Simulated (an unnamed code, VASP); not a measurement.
# Cross-check of Al2SnSe4S (1T-SnSSe under alpha-Al2Se3 ferroelectric layer, AA') between VASP and the unnamed code, part 2 of 2

One calculation is typed for both programs; each brings its own data sets. How far apart do they land? The structure shown is the end of the unnamed-code relaxation below.

VASP 6.6.1 and the unnamed code.

So far: Starting point; the unnamed code: relaxation, PBE with D3(BJ).

**3. VASP: single point, PBE with D3(BJ)**

Level of this step: PBE with D3(BJ); plane waves and PAW (Se, Sn_d, S, Al) (VASP).

The same cell, functional, mesh and smearing now go to VASP, with its own data sets.

Lines of VASP's logs that name or quote its potential files are left out.

Contents of INCAR:

```
SYSTEM = Al2SnSe4S
PREC = Accurate
ENCUT = 400
EDIFF = 1E-06
NELM = 120
ISMEAR = -1
SIGMA = 0.05
LREAL = .FALSE.
ALGO = Normal
GGA = PE
IVDW = 12
NBANDS = 33
LORBIT = 11
LWAVE = .FALSE.
LCHARG = .FALSE.
ISIF = 2
LDIPOL = .TRUE.
IDIPOL = 3
DIPOL = 0.5 0.5 0.498
LVHAR = .TRUE.
LASPH = .TRUE.
GGA_COMPAT = .FALSE.
NELMDL = -8
KPAR = 2
```

Contents of POSCAR:

```
Al2SnSe4S
1.0
    3.7383366207      0.0000000000      0.0000000000
   -1.8691683103      3.2374944814      0.0000000000
    0.0000000000      0.0000000000     54.4099894822
Se Sn S Al
4 1 1 2
Direct
    0.6666666667      0.3333333333      0.3717797529
    0.3333333333      0.6666666667      0.4967909201
    0.0000000000      0.0000000000      0.5602780907
    0.3333333333      0.6666666667      0.6118468701
    0.0000000000      0.0000000000      0.4015758423
    0.3333333333      0.6666666667      0.4285956258
    0.0000000000      0.0000000000      0.5176398362
    0.6666666667      0.3333333333      0.5889773932
```

Contents of KPOINTS:

```
Automatic mesh
0
Gamma
12 12 1
0 0 0
```

PAW data sets: Se, Sn_d, S and Al (PBE family, release 64).

Launch:

```sh
$ mpirun -np 2 vasp_std
```

Numbers of over 12 decimals in the logs are rounded to 6 here.

The log of the run:

```text
[banner, memory and clock lines left out]
running    2 mpi-ranks, on    1 nodes
 distrk:  each k-point on    1 cores,    2 groups
 distr:  one band on    1 cores,    1 groups

 POSCAR found type information on POSCAR SeSnS Al
 POSCAR found :  4 types and       8 ions
 LDA part: xc-table for (Slater+PW92), standard interpolation
|                                                                             |
|           W    W    AA    RRRRR   N    N  II  N    N   GGGG   !!!           |
|           W    W   A  A   R    R  NN   N  II  NN   N  G    G  !!!           |
|           W    W  A    A  R    R  N N  N  II  N N  N  G       !!!           |
|           W WW W  AAAAAA  RRRRR   N  N N  II  N  N N  G  GGG   !            |
|           WW  WW  A    A  R   R   N   NN  II  N   NN  G    G                |
|           W    W  A    A  R    R  N    N  II  N    N   GGGG   !!!           |
|                                                                             |
|     One of the lattice vectors is very long (>50 A), but AMIN is rather     |
|     large. This can spoil convergence since charge sloshing might occur     |
|     along the long lattice vector. If problems with convergence are         |
|     observed, try to decrease AMIN to a smaller value (e.g. 0.01).          |
|     Note: This warning only applies if the self-consistency cycle is        |
|     used.                                                                   |
|                                                                             |

 POSCAR, INCAR and KPOINTS ok, starting setup
 FFT: planning ... GRIDC
 FFT: planning ... GRID_SOFT
 FFT: planning ... GRID
 WAVECAR not read
 entering main loop
       N       E                     dE             d eps       ncg     rms          rms(c)
DAV:   1     0.349273648089E+03    0.34927E+03   -0.16131E+04  1446   0.926E+02
DAV:   2     0.157029535737E+02   -0.33357E+03   -0.32318E+03  1773   0.213E+02
DAV:   3    -0.334013199182E+02   -0.49104E+02   -0.48719E+02  1440   0.932E+01
DAV:   4    -0.354932196145E+02   -0.20919E+01   -0.20832E+01  1656   0.239E+01
DAV:   5    -0.355578130461E+02   -0.64593E-01   -0.64544E-01  1684   0.389E+00
DAV:   6    -0.355603965435E+02   -0.25835E-02   -0.25832E-02  1907   0.782E-01
DAV:   7    -0.355604483063E+02   -0.51763E-04   -0.51755E-04  1812   0.985E-02
DAV:   8    -0.355604505242E+02   -0.22179E-05   -0.22175E-05  1764   0.170E-02    0.919E+00
DAV:   9    -0.346160694486E+02    0.94438E+00   -0.12624E+00  1835   0.104E+01    0.627E+00
DAV:  10    -0.346132836000E+02    0.27858E-02   -0.17498E+00  1590   0.597E+00    0.147E+00
DAV:  11    -0.345693278885E+02    0.43956E-01   -0.20387E-01  1628   0.360E+00    0.717E-01
DAV:  12    -0.346069220370E+02   -0.37594E-01   -0.16206E-01  1675   0.386E+00    0.422E-01
DAV:  13    -0.345680859568E+02    0.38836E-01   -0.42098E-02  1657   0.200E+00    0.238E-01
DAV:  14    -0.345546043198E+02    0.13482E-01   -0.23358E-02  1780   0.130E+00    0.167E-01
[...]
DAV:  25    -0.345559306249E+02   -0.54993E-04   -0.38697E-06  1547   0.135E-02    0.927E-03
DAV:  26    -0.345560060829E+02   -0.75458E-04   -0.95094E-06  1462   0.151E-02    0.121E-02
DAV:  27    -0.345560368775E+02   -0.30795E-04   -0.34285E-06  1307   0.193E-02    0.805E-03
DAV:  28    -0.345560597897E+02   -0.22912E-04   -0.36838E-06  1280   0.655E-03    0.633E-03
DAV:  29    -0.345560638742E+02   -0.40845E-05   -0.21419E-07  1070   0.232E-03    0.557E-03
DAV:  30    -0.345560757352E+02   -0.11861E-04   -0.33710E-07  1032   0.469E-03    0.283E-03
DAV:  31    -0.345560853501E+02   -0.96149E-05   -0.12302E-06  1073   0.387E-03    0.141E-03
DAV:  32    -0.345560853771E+02   -0.26960E-07   -0.13191E-07   798   0.195E-03
   1 F= -.36783970E+02 E0= -.36780466E+02  d E =-.700785E-02
```

From OUTCAR (step 3):

```text
ion  position               nearest neighbor table
   1  0.667  0.333  0.372-   5 2.70   5 2.70   5 2.70
   2  0.333  0.667  0.497-   7 2.44   7 2.44   7 2.44
   3  0.000  0.000  0.560-   7 2.32   8 2.66   8 2.66   8 2.66
   4  0.333  0.667  0.612-   8 2.49   8 2.49   8 2.49
   5  0.000  0.000  0.402-   6 2.61   6 2.61   6 2.61   1 2.70   1 2.70   1 2.70
   6  0.333  0.667  0.429-   5 2.61   5 2.61   5 2.61
   7  0.000  0.000  0.518-   3 2.32   2 2.44   2 2.44   2 2.44
   8  0.667  0.333  0.589-   4 2.49   4 2.49   4 2.49   3 2.66   3 2.66   3 2.66

  LATTYP: Found a hexagonal cell.
 ALAT       =     3.7383366207
 C/A-ratio  =    14.5545987434

 Subroutine GETGRP returns: Found  6 space group operations
 (whereof  6 operations were pure point group operations)

The static configuration has the point symmetry C_3v.

 Found     19 irreducible k-points:

   k-points           NKPTS =     19   k-points in BZ     NKDIM =     19   number of bands    NBANDS=     33

   dimension x,y,z NGX =    24 NGY =   24 NGZ =  360
   dimension x,y,z NGXF=    48 NGYF=   48 NGZF=  720

   ENCUT  =  400.0 eV  29.40 Ry    5.42 a.u.   6.10  6.10 88.73*2*pi/ulx,y,z

   NELECT =      50.0000    total number of electrons

 k-points in reciprocal lattice and weights: Automatic mesh
   0.00000000  0.00000000  0.00000000       0.007
   0.08333333  0.00000000  0.00000000       0.042
   0.16666667  0.00000000  0.00000000       0.042
   0.25000000 -0.00000000  0.00000000       0.042
   0.33333333  0.00000000  0.00000000       0.042
   0.41666667  0.00000000  0.00000000       0.042
   0.50000000 -0.00000000  0.00000000       0.021
   0.08333333  0.08333333  0.00000000       0.042
   0.16666667  0.08333333  0.00000000       0.083
[...]
0.33333333  0.25000000  0.00000000       0.083
   0.33333333  0.33333333  0.00000000       0.014

 dipolmoment           0.000000      0.000000      0.084788 electrons x Angstroem

 average (electrostatic) potential at core
       1 -61.0531       2 -61.4238       3 -60.4645       4 -59.7623       5-110.4857
       6 -94.5172       7 -83.9988       8 -83.1295

 E-fermi :  -2.8092

 k-point     1 :       0.0000    0.0000    0.0000
  band No.  band energies     occupation
    ...
     21      -3.7020      2.00000
     22      -3.3723      1.99997
     23      -3.3723      1.99997
     24      -2.9291      1.83340
     25      -2.9291      1.83340
     26      -1.9784      0.00000
     27      -0.8596      0.00000
     28      -0.3882      0.00000
     29       0.2912      0.00000
     30       1.1240      0.00000
    ...

 k-point     2 :       0.0833    0.0000    0.0000
  band No.  band energies     occupation
    ...
     21      -3.7398      2.00000
     22      -3.7203      2.00000
     23      -3.5694      2.00000
     24      -3.2752      1.99982
     25      -2.8840      1.63384
     26      -1.6419      0.00000
     27      -0.4468      0.00000
     28       0.0443      0.00000
     29       0.6499      0.00000
     30       0.9611      0.00000
    ...

 k-point     3 :       0.1667    0.0000    0.0000
  band No.  band energies     occupation
    ...
     21      -4.0790      2.00000
     22      -3.9425      2.00000
     23      -3.7962      2.00000
     24      -3.7234      2.00000
     25      -2.9084      1.75840
     26      -1.3829      0.00000
     27      -0.0559      0.00000
     28       0.3699      0.00000
     29       0.6730      0.00000
     30       1.1458      0.00000
    ...

 Edisp (eV)   -2.22788

  Total      -0.01928    -0.01928     0.02084    -0.00000     0.00000     0.00000
  in kB      -0.04691    -0.04691     0.05071    -0.00000     0.00000     0.00000
  external pressure =       -0.01 kB  Pullay stress =        0.00 kB

  energy-cutoff  :      400.00
  volume of cell :      658.52
      direct lattice vectors                 reciprocal lattice vectors
     3.738336621  0.000000000  0.000000000     0.267498650  0.154440418  0.000000000
    -1.869168310  3.237494481  0.000000000     0.000000000  0.308880835  0.000000000
     0.000000000  0.000000000 54.409989482     0.000000000  0.000000000  0.018378978

 POSITION                                       TOTAL-FORCE (eV/Angst)
 -----------------------------------------------------------------------------------
      1.86917      1.07916     20.22853         0.000000      0.000000     -0.009138
     -0.00000      2.15833     27.03039         0.000000     -0.000000     -0.009688
      0.00000      0.00000     30.48473         0.000000      0.000000      0.001601
     -0.00000      2.15833     33.29058        -0.000000      0.000000      0.009172
      0.00000      0.00000     21.84974        -0.000000      0.000000      0.008469
     -0.00000      2.15833     23.31988         0.000000     -0.000000     -0.000293
      0.00000      0.00000     28.16478        -0.000000      0.000000      0.001401
      1.86917      1.07916     32.04625        -0.000000     -0.000000     -0.001525
 -----------------------------------------------------------------------------------
    total drift:                               -0.000000     -0.000001     -0.001366

  FREE ENERGIE OF THE ION-ELECTRON SYSTEM (eV)
  ---------------------------------------------------
  free  energy   TOTEN  =       -36.7839702498 eV

  energy  without entropy=      -36.7769623952  energy(sigma->0) =      -36.78046632

 vacuum level on the upper side and lower side of the slab         3.527         2.259

 total charge
# of ion       s       p       d       tot
------------------------------------------
    1        1.483   2.322   0.027   3.833
    2        1.458   2.434   0.029   3.922
    3        1.451   2.451   0.031   3.933
    4        1.461   2.403   0.028   3.893
    5        1.045   1.012  10.115  12.171
    6        1.364   2.323   0.000   3.687
    7        0.393   0.357   0.000   0.751
    8        0.360   0.320   0.000   0.680
--------------------------------------------------
tot          9.016  13.623  10.231  32.870

[... 3 further parts left out ...]
```

**4. Comparison**

Known differences besides the potentials themselves: the unnamed code cuts the interaction across the vacuum, VASP repeats the sheet with a dipole correction (LDIPOL); the data sets hold 90 valence electrons in the unnamed code (on its default PAW (the set named soft_2) files) and 50 in VASP; the cutoff is 420 eV in the unnamed code and 400 eV in VASP. Total energies have different zeros and are not compared.

The largest component of a force difference here is 12 meV/Å. Where the cell holds vacuum, a pressure given here is an average over it and none of the material.

**5. Outcome**

```yaml
r_m_s_force_difference_single_point_pbe_with_d3_bj: 4.6 meV/Å
```

**Reading.** The r.m.s. force difference is 4.6 meV/Å (single point, PBE with D3(BJ)), within the 12 meV/Å picked in this series as the mark of a large difference. The data sets hold unlike numbers of valence electrons (90 in the unnamed code and 50 in VASP), so part of the differences may come from the potentials. Such differences can come from data sets, numerical settings and the points named under the comparisons, not from the functional's error against experiment.

[Lines on the potential files, build, host, timing and source positions are cut from VASP's logs without a mark.]

[Logs are printed without paths, hosts, clocks, repeated set-up lines and the standing remarks that a program may print on its own settings, such as how far it seeks lower states.]

[Hosts, paths, dates, database ids (printed as entryN), source tags and the programs' standing remarks are cut or masked in the printed files.]

[VASP runs that did not converge can be left out without a line of their own.]
